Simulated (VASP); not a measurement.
Data:

```
Yb
1.0
    0.00000     2.66872     2.66872
    2.66872     0.00000     2.66872
    2.66872     2.66872     0.00000
Yb
1
Direct
  0.00000   0.00000   0.00000
```

All values below come from PBE GGA with D4 dispersion, VASP's PBE PAW potentials (set 64) (plane waves; VASP). Settings: 520 eV cut-off, 10×10×10 Γ-centred mesh, tetrahedra with Blöchl corrections, potentials Yb_2.

The 4f electrons are frozen in the core of the lanthanide potential, so the filled, non-magnetic 4f shell of divalent Yb, whose levels lie not far below the Fermi level in the real metal, is missing from the density of states.

Task: Tabulate the total density of states (states/eV per cell) against energy (eV; zero at the valence-band maximum or, without a gap, the Fermi level).

Result: 
```
E (eV) | DOS (states/eV)
    -9.90 |  0.00
    -9.67 |  0.00
    -9.44 |  0.00
    -9.21 |  0.00
    -8.98 |  0.00
    -8.75 |  0.00
    -8.52 |  0.00
    -8.29 |  0.00
    -8.05 |  0.00
    -7.82 |  0.00
    -7.59 |  0.00
    -7.36 |  0.00
    -7.13 |  0.00
    -6.90 |  0.00
    -6.67 |  0.00
    -6.55 |  0.00
    -6.32 |  0.00
    -6.09 |  0.00
    -5.86 |  0.00
    -5.63 |  0.00
    -5.40 |  0.00
    -5.17 |  0.00
    -4.94 |  0.02
    -4.71 | # 0.08
    -4.48 | # 0.11
    -4.25 | ## 0.14
    -4.01 | ## 0.17
    -3.78 | ## 0.20
    -3.55 | ### 0.23
    -3.32 | ### 0.25
    -3.09 | ### 0.28
    -2.86 | #### 0.32
    -2.63 | #### 0.35
    -2.40 | ##### 0.39
    -2.17 | ##### 0.45
    -1.94 | ###### 0.51
    -1.71 | ######## 0.66
    -1.48 | ######## 0.66
    -1.24 | ######## 0.70
    -1.01 | ########## 0.81
    -0.78 | ######### 0.74
    -0.55 | ######### 0.74
    -0.32 | ####### 0.59
    -0.09 | #### 0.32
     0.14 | ######### 0.73
     0.26 | ####################### 1.94
     0.49 | ############################## 2.53
     0.72 | ################# 1.41
     0.95 | ############ 1.05
     1.18 | ###################### 1.88
     1.41 | ######################### 2.10
     1.64 | ################ 1.35
     1.87 | ############# 1.08
     2.10 | ########### 0.91
     2.33 | ########## 0.80
     2.56 | ######### 0.77
     2.80 | ####### 0.58
     3.03 | ########### 0.95
     3.26 | ##################### 1.80
     3.49 | ####################### 1.92
```
Within 2 eV below the Fermi level the largest weight inside VASP's projection spheres is Yb d, then Yb s.

The compound is Yb in the fcc structure. It was relaxed first, which changed the volume by -8 %.
